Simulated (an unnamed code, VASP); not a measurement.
**Two plane-wave programs on SbMo2Ir2**

```
CELL_PARAMETERS angstrom
7.02404 0.00000 -0.23312
0.00000 2.90281 0.00000
-3.01096 0.00000 8.43975
ATOMIC_POSITIONS crystal
Ir 0.31794 0.25000 0.97945
Ir 0.68206 0.75000 0.02055
Ir 0.48813 0.25000 0.74157
Ir 0.51187 0.75000 0.25843
Mo 0.67034 0.25000 0.52440
Mo 0.32966 0.75000 0.47560
Mo 0.88034 0.25000 0.87148
Mo 0.11966 0.75000 0.12852
Sb 0.90854 0.25000 0.30169
Sb 0.09146 0.75000 0.69831
```

The cell was built by a generator and needn't be a form met in nature.

Alike in both runs: functional PBE; k mesh 3 × 6 × 3; no spin polarisation.

The unnamed code relaxed the structure, and its values are those at the end. VASP's run is a single point on that final structure, the one shown.

|  | VASP | unnamed code |
| --- | --- | --- |
| version | VASP 6.6.1 | unnamed code |
| potentials or method | VASP PAW PBE potentials, release 64 (Ir, Mo_sv, Sb) | PAW plane waves |
| plane-wave cutoff (eV) | 520 | 420 |
| occupations | fermi-dirac, width 0.1 eV | fermi-dirac |
| valence electrons in the cell | 102 | 154 |

|  | VASP | unnamed code | unnamed code less VASP |
| --- | --- | --- | --- |
| pressure (GPa) | 0.3 | 0.0 | -0.26 |
| rms of the force components (eV/Å) | 0.010 | 0.002 | -0.0075 |

The two sets of potentials don't hold the same shells in valence.

Caveats: the k mesh is coarse (spacing up to 0.36 Å⁻¹), so the values aren't converged. Spin-orbit coupling is left out, which matters for the levels of Ir, Sb.

Run times:

- unnamed code: 230 s of wall time on 2 threads of an Arm Neoverse V1, started by `dft run input.yaml --threads 2 --pin off --max-ram 3584MiB --backend cpu --events-out ev --progress --plain --runs-dir out`.

Each time is that of a single run on a host shared with other jobs, which can slow it. The unnamed code's time covers its whole relaxation, of 18 steps. The unnamed code was a development build. These times show the scale of the cost.
